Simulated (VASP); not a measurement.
Output of a VASP run:

OSZICAR:
```
...
DAV:   6    -0.239104854771E+02    0.38405E+01   -0.22490E+01   814   0.382E+01    0.154E+01
DAV:   7    -0.237427630953E+02    0.16772E+00   -0.19651E+00   693   0.119E+01    0.109E+01
DAV:   8    -0.238217540549E+02   -0.78991E-01   -0.12490E+00   716   0.600E+00    0.395E+00
DAV:   9    -0.237112525757E+02    0.11050E+00   -0.30819E-01   851   0.371E+00    0.116E+00
DAV:  10    -0.237078408610E+02    0.34117E-02   -0.61453E-02   682   0.139E+00    0.203E-01
DAV:  11    -0.237078522444E+02   -0.11383E-04   -0.70184E-04   717   0.178E-01    0.829E-02
DAV:  12    -0.237078613598E+02   -0.91154E-05   -0.73147E-05   845   0.530E-02    0.609E-02
DAV:  13    -0.237078606500E+02    0.70985E-06   -0.18901E-05   842   0.354E-02    0.364E-03
DAV:  14    -0.237078606721E+02   -0.22122E-07   -0.14203E-06   387   0.925E-03
   1 F= -.11837530E+02 E0= -.11837513E+02  d E =-.118375E+02
       N       E                     dE             d eps       ncg     rms          rms(c)
DAV:   1    -0.380254378858E+02   -0.14318E+02   -0.26878E+02   716   0.125E+02    0.287E+01
DAV:   2    -0.221904986147E+02    0.15835E+02   -0.67006E+01   728   0.583E+01    0.888E+00
DAV:   3    -0.219984209407E+02    0.19208E+00   -0.12956E+00   729   0.700E+00    0.597E+00
DAV:   4    -0.218949669803E+02    0.10345E+00   -0.11150E-01   728   0.374E+00    0.142E+00
DAV:   5    -0.218887102526E+02    0.62567E-02   -0.44518E-02   700   0.140E+00    0.423E-01
DAV:   6    -0.218876490256E+02    0.10612E-02   -0.71815E-03   683   0.515E-01    0.218E-01
DAV:   7    -0.218877416419E+02   -0.92616E-04   -0.32479E-04   665   0.141E-01    0.102E-01
DAV:   8    -0.218877806288E+02   -0.38987E-04   -0.10844E-04   697   0.577E-02    0.212E-02
DAV:   9    -0.218877796522E+02    0.97661E-06   -0.10480E-05   623   0.198E-02    0.466E-03
DAV:  10    -0.218877797396E+02   -0.87485E-07   -0.41186E-07   344   0.474E-03
   2 F= -.11643714E+02 E0= -.11643714E+02  d E =0.193816E+00
       N       E                     dE             d eps       ncg     rms          rms(c)
DAV:   1    -0.282269758748E+02   -0.63392E+01   -0.88370E+01   677   0.761E+01    0.161E+01
DAV:   2    -0.233703124184E+02    0.48567E+01   -0.17834E+01   708   0.296E+01    0.905E+00
DAV:   3    -0.232349211793E+02    0.13539E+00   -0.40660E-01   702   0.572E+00    0.639E+00
DAV:   4    -0.231935397981E+02    0.41381E-01   -0.62143E-02   673   0.174E+00    0.148E+00
DAV:   5    -0.231891145770E+02    0.44252E-02   -0.10493E-02   699   0.100E+00    0.102E-01
DAV:   6    -0.231892034922E+02   -0.88915E-04   -0.97378E-04   700   0.188E-01    0.861E-02
DAV:   7    -0.231892155691E+02   -0.12077E-04   -0.24530E-04   699   0.854E-02    0.281E-02
DAV:   8    -0.231892063718E+02    0.91974E-05   -0.42506E-05   726   0.398E-02    0.862E-03
DAV:   9    -0.231892059014E+02    0.47037E-06   -0.30736E-06   600   0.124E-02
   3 F= -.12030290E+02 E0= -.12030290E+02  d E =-.192760E+00
       N       E                     dE             d eps       ncg     rms          rms(c)
DAV:   1    -0.231759225967E+02    0.13284E-01   -0.20872E-02   698   0.115E+00    0.237E-01
DAV:   2    -0.231747119737E+02    0.12106E-02   -0.46964E-03   713   0.489E-01    0.111E-01
DAV:   3    -0.231746926588E+02    0.19315E-04   -0.67570E-05   680   0.617E-02    0.752E-02
DAV:   4    -0.231746889532E+02    0.37056E-05   -0.15168E-05   672   0.275E-02    0.643E-03
DAV:   5    -0.231746891298E+02   -0.17660E-06   -0.17474E-06   367   0.101E-02
   4 F= -.12030376E+02 E0= -.12030376E+02  d E =-.192845E+00
```

### OUTCAR
```
------------------------ aborting loop because EDIFF is reached ----------------------------------------
  FORCE on cell =-STRESS in cart. coord.  units (eV):
  Direction    XX          YY          ZZ          XY          YZ          ZX
  --------------------------------------------------------------------------------------
  Total       11.1460266     11.1460266     11.1460266      0.0000000     -0.0000000     -0.0000000
  in kB      200.0307427    200.0307427    200.0307427      0.0000000     -0.0000000     -0.0000000
  external PRESSURE =       0.0307427 kB  Pullay stress =     200.0000000 kB
  volume of cell :       89.28
      direct lattice vectors                 reciprocal lattice vectors
     4.469352780 -0.000000000  0.000000000     0.223746043 -0.000000000 -0.000000000
     0.000000000  4.469352780  0.000000000     0.000000000  0.223746043 -0.000000000
     0.000000000  0.000000000  4.469352780    -0.000000000  0.000000000  0.223746043
  FREE ENERGIE OF THE ION-ELECTRON SYSTEM (eV)
  ---------------------------------------------------
  free  energy   TOTEN  =       -23.1746891298 eV

  energy  without entropy=      -23.1746891125  energy(sigma->0) =      -23.17468912
  enthalpy is  TOTEN    =       -12.0303755977 eV   P V=       11.1443135322

 reached required accuracy - stopping structural energy minimisation
```
(Selected blocks of OUTCAR.)

**POSCAR**
```
Ag2O
1
    4.5643730360     0.0000000000     0.0000000000
    0.0000000000     4.5643730360     0.0000000000
    0.0000000000     0.0000000000     4.5643730360
Ag O
4 2
Direct
  0.7500000000   0.2500000000   0.7500000000
  0.2500000000   0.7500000000   0.7500000000
  0.7500000000   0.7500000000   0.2500000000
  0.2500000000   0.2500000000   0.2500000000
  0.0000000000   0.0000000000   0.0000000000
  0.5000000000   0.5000000000   0.5000000000
```

Problem. Write an INCAR and KPOINTS that could have produced this output.

Solution. Several could match; the one computed here: the input of the run itself, PBEsol GGA, plane waves, VASP's PBE PAW potentials (set 64).

### KPOINTS
```
Automatic mesh
0
Gamma
5 5 5
0 0 0
```

INCAR:
```
LREAL=.FALSE.   # projection in real space or not
LMAXMIX=4   # l cut-off of mixed one-centre charges
ENCUT=620
NSW=40   # most ionic steps
SIGMA=0.05   # width (eV)
LWAVE=.FALSE.
EDIFFG=-0.02   # ionic stop
ISMEAR=0   # Gaussian
NELM=100   # most electronic steps
PREC=Accurate
LCHARG=.FALSE.
SYSTEM=Ag2O
LASPH=.TRUE.   # aspherical one-centre terms
ALGO=Normal   # blocked Davidson
IBRION=2
EDIFF=1E-6
ISIF=3
GGA=PS
PSTRESS=200   # kbar
```

POTCAR, in this order: Ag O (PBE.64 set). Program: vasp_std.

Energy and stress use the plane-wave basis of the starting cell.

The compound is Ag2O in the cuprite structure. This run relaxes it under an external pressure of 20 GPa. Symmetry was kept, so distortions that lower it aren't found.
